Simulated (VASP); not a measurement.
Method: PBEsol GGA, VASP's PBE PAW potentials (set 64) (plane waves; VASP).

A VASP calculation is set up with these files.

POSCAR:
```
Ca
1
    0.0000000000     2.7900000000     2.7900000000
    2.7900000000     0.0000000000     2.7900000000
    2.7900000000     2.7900000000     0.0000000000
Ca
1
Direct
  0.0000000000   0.0000000000   0.0000000000
```

File KPOINTS:
```
K-points
0
Gamma
  8 8 8
0 0 0
```

### INCAR
```
SYSTEM = Ca
PREC = Accurate
ENCUT = 300
EDIFF = 1E-6
NELM = 100
ALGO = Normal
LREAL = .FALSE.
LASPH = .TRUE.
ISMEAR = 0
SIGMA = 0.2
GGA = PS
LWAVE = .FALSE.
LCHARG = .FALSE.
ISIF = 2
```

POTCAR, in this order: Ca_sv (PBE.64 set). Program: vasp_std.

The resulting files:

**OSZICAR**
```
       N       E                     dE             d eps       ncg     rms          rms(c)
DAV:   1     0.380694074020E+02    0.38069E+02   -0.40154E+03   554   0.684E+02
DAV:   2    -0.127551450243E+01   -0.39345E+02   -0.39173E+02   543   0.177E+02
DAV:   3    -0.212225408617E+01   -0.84674E+00   -0.84113E+00   809   0.247E+01
DAV:   4    -0.214692079874E+01   -0.24667E-01   -0.24652E-01   775   0.347E+00
DAV:   5    -0.214708215808E+01   -0.16136E-03   -0.16124E-03   854   0.214E-01    0.225E+00
DAV:   6    -0.214551518531E+01    0.15670E-02   -0.74484E-03   683   0.108E+00    0.137E+00
DAV:   7    -0.214472120459E+01    0.79398E-03   -0.10369E-02   601   0.130E+00    0.866E-02
DAV:   8    -0.214458781734E+01    0.13339E-03   -0.12215E-03   644   0.331E-01    0.173E-02
DAV:   9    -0.214459657802E+01   -0.87607E-05   -0.10641E-04   824   0.692E-02    0.705E-03
DAV:  10    -0.214459786665E+01   -0.12886E-05   -0.10878E-05   725   0.374E-02    0.334E-03
DAV:  11    -0.214459828425E+01   -0.41759E-06   -0.62992E-07   495   0.994E-03
   1 F= -.21445983E+01 E0= -.21321235E+01  d E =-.249495E-01
```

### OUTCAR
```
------------------------ aborting loop because EDIFF is reached ----------------------------------------
  FORCE on cell =-STRESS in cart. coord.  units (eV):
  Direction    XX          YY          ZZ          XY          YZ          ZX
  --------------------------------------------------------------------------------------
  Total       -0.3307160     -0.3307160     -0.3307160      0.0000000      0.0000000      0.0000000
  in kB      -12.1989690    -12.1989690    -12.1989690      0.0000000      0.0000000      0.0000000
  external PRESSURE =     -12.1989690 kB  Pullay stress =       0.0000000 kB
  volume of cell :       43.44
      direct lattice vectors                 reciprocal lattice vectors
     0.000000000  2.790000000  2.790000000    -0.179211470  0.179211470  0.179211470
     2.790000000  0.000000000  2.790000000     0.179211470 -0.179211470  0.179211470
     2.790000000  2.790000000  0.000000000     0.179211470  0.179211470 -0.179211470
 POSITION                                       TOTAL-FORCE (eV/Angst)
 -----------------------------------------------------------------------------------
      0.00000      0.00000      0.00000         0.000000     -0.000000      0.000000
 -----------------------------------------------------------------------------------
    total drift:                               -0.000000     -0.000000     -0.000000
  FREE ENERGIE OF THE ION-ELECTRON SYSTEM (eV)
  ---------------------------------------------------
  free  energy   TOTEN  =        -2.1445982842 eV

  energy  without entropy=       -2.1196487431  energy(sigma->0) =       -2.13212351
```
(Selected blocks of OUTCAR.)

File OUTCAR:
```
 val. band max:        1.6990370405   @ k =  -0.3750   0.2500   0.1250

 cond. band min:       1.8009509723   @ k =   0.5000   0.1250   0.0000


 Fermi energy:         1.7552853459

 k-point     1 :       0.0000    0.0000    0.0000
  band No.  band energies     occupation
      1     -40.1240      2.00000
      2     -21.1211      2.00000
      3     -21.1211      2.00000
      4     -21.1211      2.00000
      5      -2.1961      2.00000
      6       4.0707      0.00000
      7       4.0707      0.00000
      8       4.0707      0.00000
      9       5.1133      0.00000

 k-point     2 :       0.1250    0.0000    0.0000
  band No.  band energies     occupation
      1     -40.1222      2.00000
      2     -21.1397      2.00000
      3     -21.1237      2.00000
      4     -21.1237      2.00000
      5      -1.9367      2.00000
      6       3.8035      0.00000
      7       4.1589      0.00000
      8       4.1589      0.00000
      9       5.0440      0.00000

 k-point     3 :       0.2500    0.0000    0.0000
  band No.  band energies     occupation
      1     -40.1180      2.00000
      2     -21.1842      2.00000
      3     -21.1297      2.00000
      4     -21.1297      2.00000
      5      -1.1982      2.00000
      6       3.1741      0.00000
      7       4.2030      0.00000
      8       4.2030      0.00000
      9       5.1241      0.00000

 k-point     4 :       0.3750    0.0000    0.0000
  band No.  band energies     occupation
      1     -40.1137      2.00000
      2     -21.2286      2.00000
      3     -21.1358      2.00000
      4     -21.1358      2.00000
      5      -0.1160      2.00000
      6       2.3600      0.00002
      7       4.0469      0.00000
      8       4.0469      0.00000
      9       5.5366      0.00000

 k-point     5 :       0.5000    0.0000    0.0000
  band No.  band energies     occupation
      1     -40.1119      2.00000
      2     -21.2467      2.00000
      3     -21.1382      2.00000
...
```

The run gives a metal: the "val. band max" and "cond. band min" are only the mesh levels nearest the Fermi energy, and the space between them is no band gap.

At this cut-off the stress carries a Pulay error, which pulls relaxed volumes low.

The structure is a typed Ca crystal (Fm-3m). The cell was not relaxed at this level. The run is one of a series of settings (GGA = PS against the base run), some of them coarse on purpose.
